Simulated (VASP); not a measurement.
All values below come from PBE GGA, VASP's PBE PAW potentials (set 64) (plane waves; VASP).

Input for VASP

**INCAR**
```
LMAXMIX  =  4
PSTRESS  =  300   ! kbar
NSW  =  40   ! most ionic steps
ENCUT  =  500
ISMEAR  =  1   ! Methfessel-Paxton
LCHARG  =  .FALSE.
PREC  =  Accurate
ISIF  =  3
LASPH  =  .TRUE.   ! aspherical one-centre terms
SIGMA  =  0.1   ! width (eV)
IBRION  =  2
LREAL  =  .FALSE.   ! projection in real space or not
EDIFFG  =  -0.02
EDIFF  =  1E-6   ! SCF stop (eV)
GGA  =  PE
ALGO  =  Normal   ! blocked Davidson
LWAVE  =  .FALSE.
NELM  =  100
SYSTEM  =  CsPbBr3
```

POSCAR:
```
CsPbBr3
1
    5.0767021943     0.0000000000    -0.0000000000
    0.0000000000     5.0767021943    -0.0000000000
    0.0000000000     0.0000000000     5.0767021943
Cs Pb Br
1 1 3
Direct
  0.0000000000   0.0000000000   0.0000000000
  0.5000000000   0.5000000000   0.5000000000
  0.5000000000   0.0000000000   0.5000000000
  0.0000000000   0.5000000000   0.5000000000
  0.5000000000   0.5000000000   0.0000000000
```

**KPOINTS**
```
Automatic mesh
0
Gamma
6 6 6
0 0 0
```

POTCAR, in this order: Cs_sv Pb_d Br (PBE.64 set). Program: vasp_std.

Unless said otherwise, spin-orbit coupling is left out, though it shifts the bands of the heavy elements here.

**Question.** Estimate the energy per atom (σ→0, without the PV term) and band gap (on the k-mesh).

**Answer.** 
The energy per atom (σ→0) comes out as -2.179 eV/atom and the band gap (on the k-mesh) is none (metal, semimetal or under 0.01 eV).

### OSZICAR
```
...
DAV:   7    -0.108970438375E+02    0.18774E-01   -0.48389E-01  1628   0.473E+00    0.837E-01
DAV:   8    -0.108921749181E+02    0.48689E-02   -0.82814E-02  1532   0.289E+00    0.347E-01
DAV:   9    -0.108926927590E+02   -0.51784E-03   -0.53946E-03  1622   0.826E-01    0.847E-02
DAV:  10    -0.108927747869E+02   -0.82028E-04   -0.33477E-04  1382   0.131E-01    0.258E-02
DAV:  11    -0.108928017842E+02   -0.26997E-04   -0.11084E-04  1588   0.109E-01    0.252E-02
DAV:  12    -0.108927998271E+02    0.19570E-05   -0.13614E-05  1424   0.253E-02    0.963E-03
DAV:  13    -0.108927996243E+02    0.20284E-06   -0.25146E-06  1032   0.180E-02
   1 F= 0.13606617E+02 E0= 0.13606718E+02  d E =0.136066E+02
```

The compound is CsPbBr3 in the cubic perovskite structure, the ideal cubic form; the compound distorts at low or room temperature. It was relaxed first under an external pressure of 30 GPa, with the cubic symmetry kept. With PSTRESS set, F and E0 in the last line of OSZICAR include the PV term, so they are enthalpies; the energy per atom leaves it out.
